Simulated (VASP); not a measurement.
Input:

```
CELL_PARAMETERS angstrom
      0.00218     4.61442     4.61441
      4.61657     0.00003     4.61656
      2.30830     2.30830     0.00000
ATOMIC_POSITIONS crystal
  Zr 0.99835 0.00055 0.00110
  Zr 0.99835 0.50055 0.00110
  Zr 0.50165 0.99945 0.99890
  Zr 0.50165 0.49945 0.99890
  N  0.25000 0.25000 0.50000
  N  0.25000 0.75000 0.50000
  C  0.75000 0.25000 0.50000
  C  0.75000 0.75000 0.50000
```

Level of theory: PBEsol GGA, VASP's PBE PAW potentials (set 64) (plane waves; VASP). Numerical set-up: 520 eV cut-off, 7×7×13 Γ-centred mesh, tetrahedra with Blöchl corrections, potentials Zr_sv N C.

The cores are frozen, which limits the accuracy of field gradients.

Q: Give the principal components of the electric field gradient (V/Å²) and the asymmetry η at each nucleus.

A: 
```csv
atom,Vxx,Vyy,Vzz,η
Zr1,-2.2,-2.2,4.3,0.01
Zr2,-2.2,-2.2,4.3,0.01
Zr3,-2.2,-2.2,4.3,0.01
Zr4,-2.2,-2.2,4.3,0.01
N5,1.8,1.8,-3.6,0.00
N6,1.8,1.8,-3.6,0.00
C7,-0.6,-0.6,1.2,0.03
C8,-0.6,-0.6,1.2,0.03
```

The structure was generated: Zr4C2N2 was put into an ordered model structure (R-3m), which need not be its known phase. It was relaxed first. Every atom lies on a three-fold axis, so η is zero by symmetry; the small non-zero values are numerical residue.
